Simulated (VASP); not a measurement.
OSZICAR of a VASP run on In:

File OSZICAR:
```
       N       E                     dE             d eps       ncg     rms           ort
SDA:   1     0.172965614591E+02    0.17297E+02    0.00000E+00    11   0.127E+00   0.000E+00
CGA:   2     0.172488921673E+02   -0.47669E-01   -0.47968E-01    11   0.767E-01  -0.166E-02
CGA:   3     0.172375937000E+02   -0.11298E-01   -0.11336E-01    11   0.270E-01   0.693E-03
CGA:   4     0.172311706044E+02   -0.64231E-02   -0.64257E-02    11   0.728E-02  -0.140E-03
CGA:   5     0.172281746866E+02   -0.29959E-02   -0.30336E-02    11   0.571E-02  -0.183E-03
CGA:   6     0.172262622791E+02   -0.19124E-02   -0.19027E-02    11   0.438E-02   0.896E-04
CGA:   7     0.172253261639E+02   -0.93612E-03   -0.92975E-03    11   0.988E-03  -0.176E-03
CGA:   8     0.172250765504E+02   -0.24961E-03   -0.24909E-03    11   0.143E-03   0.246E-04
CGA:   9     0.172250252862E+02   -0.51264E-04   -0.51469E-04    11   0.373E-04  -0.190E-05
CGA:  10     0.172250103896E+02   -0.14897E-04   -0.15938E-04    11   0.181E-04  -0.582E-05
SDA:  11     0.172250085954E+02   -0.17943E-05   -0.24554E-05    11   0.727E-05   0.596E-05
CGA:  12     0.172250056007E+02   -0.29947E-05   -0.29869E-05    11   0.293E-05   0.525E-07
SDA:  13     0.172250040582E+02   -0.15424E-05   -0.13722E-05    11   0.105E-05   0.903E-06
CGA:  14     0.172250035606E+02   -0.49762E-06   -0.47699E-06    11   0.483E-06   0.131E-06
   1 F= 0.17225004E+02 E0= 0.17225004E+02  d E =-.655282E-31  mag=     1.0000
```

Problem. Which electronic solver shows in the log?

Solution. It is steepest descent (the opening step of the all-band solvers) and then all-band conjugate gradients (ALGO = All or Conjugate). The INCAR had ALGO = All.

Problem. How was spin treated?

Solution. Collinear spin (ISPIN = 2): the summary line carries one mag value, 1.00 μB in the cell.

Problem. Can the final energy be trusted as converged?

Solution. The run converged. It stopped with EDIFF = 1E-6, NELM = 200 (revTPSS meta-GGA, plane waves, VASP's PBE PAW potentials (set 64)). Convergence alone doesn't show that a state is the lowest one.

The cell is a free atom in a box. The total moment is imposed (NUPDOWN = 1), and it is that of indium's doublet ground state, with one unpaired 5p electron.
